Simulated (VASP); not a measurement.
Level of theory: PBE GGA, VASP's PBE PAW potentials (set 64) (plane waves; VASP).

A VASP calculation is set up with these files.

### INCAR
```
SYSTEM = InP(110) slab
PREC = Normal
ENCUT = 400
EDIFF = 1E-6
NELM = 100
ALGO = Normal
LREAL = .FALSE.
LASPH = .TRUE.
ISMEAR = 0
SIGMA = 0.05
GGA = PE
LMAXMIX = 4
LWAVE = .FALSE.
LCHARG = .FALSE.
NELMIN = 4
LDIPOL = .TRUE.
IDIPOL = 3
DIPOL = 0.5 0.5 0.5
LVHAR = .TRUE.
LORBIT = 11
```

**POSCAR**
```
InP(110) slab
1
    5.9581624584     0.0000000000     0.0000000000
    0.0000000000     4.2130572751     0.0000000000
    0.0000000000     0.0000000000    27.8644581827
In P
6 6
Direct
  0.9476272340   0.0000000000   0.6735097253
  0.5175357394   0.5000000000   0.6176494870
  0.0154526735   0.0000000000   0.5360042667
  0.5154526735   0.5000000000   0.4639957333
  0.0175357394   0.0000000000   0.3823505130
  0.4476272340   0.5000000000   0.3264902747
  0.2669982729   0.0000000000   0.6126575689
  0.7388778848   0.5000000000   0.6978575785
  0.2635081954   0.0000000000   0.4603335742
  0.7635081954   0.5000000000   0.5396664258
  0.2388778848   0.0000000000   0.3021424215
  0.7669982729   0.5000000000   0.3873424311
```

File KPOINTS:
```
kpoints
0
G
  4 5 1
0 0 0
```

POTCAR, in this order: In_d P (PBE.64 set). Program: vasp_std. Read from the step before: WAVECAR.

What VASP printed:

OSZICAR:
```
       N       E                     dE             d eps       ncg     rms          rms(c)
DAV:   1    -0.485991284178E+02   -0.48599E+02   -0.11817E-04  1400   0.118E-01    0.141E-02
DAV:   2    -0.485991236391E+02    0.47787E-05   -0.28995E-05  1408   0.616E-02    0.920E-03
DAV:   3    -0.485991217977E+02    0.18413E-05   -0.41474E-06  1080   0.139E-02    0.662E-03
DAV:   4    -0.485991214416E+02    0.35610E-06   -0.14138E-06   752   0.668E-03
   1 F= -.48599121E+02 E0= -.48599121E+02  d E =-.183298E-12
```

**OUTCAR**
```
------------------------ aborting loop because EDIFF is reached ----------------------------------------
  FORCE on cell =-STRESS in cart. coord.  units (eV):
  Direction    XX          YY          ZZ          XY          YZ          ZX
  --------------------------------------------------------------------------------------
  Total       -1.0076924     -1.7529667     -0.6042482      0.0000000      0.0000000      0.0000000
  in kB       -2.3082255     -4.0153550     -1.3840941      0.0000000      0.0000000      0.0000000
  external PRESSURE =      -2.5692249 kB  Pullay stress =       0.0000000 kB
  volume of cell :      699.46
      direct lattice vectors                 reciprocal lattice vectors
     5.958162458  0.000000000  0.000000000     0.167836981  0.000000000  0.000000000
     0.000000000  4.213057275  0.000000000     0.000000000  0.237357324  0.000000000
     0.000000000  0.000000000 27.864458183     0.000000000  0.000000000  0.035888012
 POSITION                                       TOTAL-FORCE (eV/Angst)
 -----------------------------------------------------------------------------------
      5.64612      0.00000     18.76698        -0.004274      0.000000     -0.024437
      3.08356      2.10653     17.21047         0.003114      0.000000     -0.006270
      0.09207      0.00000     14.93547         0.017776      0.000000     -0.007836
      3.07115      2.10653     12.92899         0.017776      0.000000      0.007836
      0.10448      0.00000     10.65399         0.003114      0.000000      0.006270
      2.66704      2.10653      9.09747        -0.004274      0.000000      0.024437
      1.59082      0.00000     17.07137         0.015237      0.000000     -0.014745
      4.40235      2.10653     19.44542        -0.014000      0.000000     -0.010480
      1.57002      0.00000     12.82695        -0.017853      0.000000      0.006939
      4.54911      2.10653     15.03751        -0.017853      0.000000     -0.006939
      1.42327      0.00000      8.41903        -0.014000      0.000000      0.010480
      4.56990      2.10653     10.79309         0.015237      0.000000      0.014745
 -----------------------------------------------------------------------------------
    total drift:                               -0.009388      0.000000     -0.000050
  FREE ENERGIE OF THE ION-ELECTRON SYSTEM (eV)
  ---------------------------------------------------
  free  energy   TOTEN  =       -48.5991214416 eV

  energy  without entropy=      -48.5991214416  energy(sigma->0) =      -48.59912144

 total charge

# of ion       s       p       d       tot
------------------------------------------
    1        0.893   0.632   9.878  11.403
    2        0.825   0.706   9.892  11.422
    3        0.826   0.709   9.891  11.426
    4        0.826   0.709   9.891  11.426
    5        0.825   0.706   9.892  11.422
    6        0.893   0.632   9.878  11.403
    7        1.038   1.462   0.000   2.500
    8        1.080   1.382   0.000   2.462
    9        1.037   1.459   0.000   2.496
   10        1.037   1.459   0.000   2.496
   11        1.080   1.382   0.000   2.462
   12        1.038   1.462   0.000   2.500
--------------------------------------------------
tot         11.396  12.699  59.322  83.418
```
(Selected blocks of OUTCAR.)

**OUTCAR**
```
 val. band max:       -0.7140236406   @ k =   0.0000   0.0000   0.0000

 cond. band min:       0.2737352206   @ k =   0.0000   0.0000   0.0000


 Fermi energy:        -0.4754663538

 k-point     1 :       0.0000    0.0000    0.0000
  band No.  band energies     occupation
      1     -15.0342      2.00000
      2     -15.0339      2.00000
      3     -14.9461      2.00000
      4     -14.9362      2.00000
      5     -14.8881      2.00000
      6     -14.8777      2.00000
      7     -14.8714      2.00000
      8     -14.8713      2.00000
      9     -14.8631      2.00000
     10     -14.8185      2.00000
     11     -14.8026      2.00000
     12     -14.8026      2.00000
     13     -14.7912      2.00000
     14     -14.7643      2.00000
     15     -14.7641      2.00000
     16     -14.7472      2.00000
     17     -14.7314      2.00000
     18     -14.7223      2.00000
     19     -14.6970      2.00000
     20     -14.6950      2.00000
     21     -14.6895      2.00000
     22     -14.6825      2.00000
     23     -14.6784      2.00000
     24     -14.6600      2.00000
     25     -14.6571      2.00000
     26     -14.6488      2.00000
     27     -14.6278      2.00000
     28     -14.6237      2.00000
     29     -14.6143      2.00000
     30     -14.6113      2.00000
     31     -11.6882      2.00000
     32     -11.2585      2.00000
     33     -10.5632      2.00000
     34      -9.9956      2.00000
     35      -9.7120      2.00000
     36      -9.6664      2.00000
     37      -6.1225      2.00000
     38      -5.8135      2.00000
     39      -5.1203      2.00000
     40      -4.5140      2.00000
     41      -3.6411      2.00000
     42      -3.3826      2.00000
     43      -3.3566      2.00000
     44      -2.7409      2.00000
     45      -2.7049      2.00000
     46      -2.3913      2.00000
     47      -2.2191      2.00000
     48      -1.9763      2.00000
     49      -1.8500      2.00000
     50      -1.2702      2.00000
     51      -1.0086      2.00000
...
```

Unless said otherwise, spin-orbit coupling is left out, though it shifts the bands of the heavy elements here.

The cell is a thin slab with vacuum, built from InP (zinc blende): (110) face.
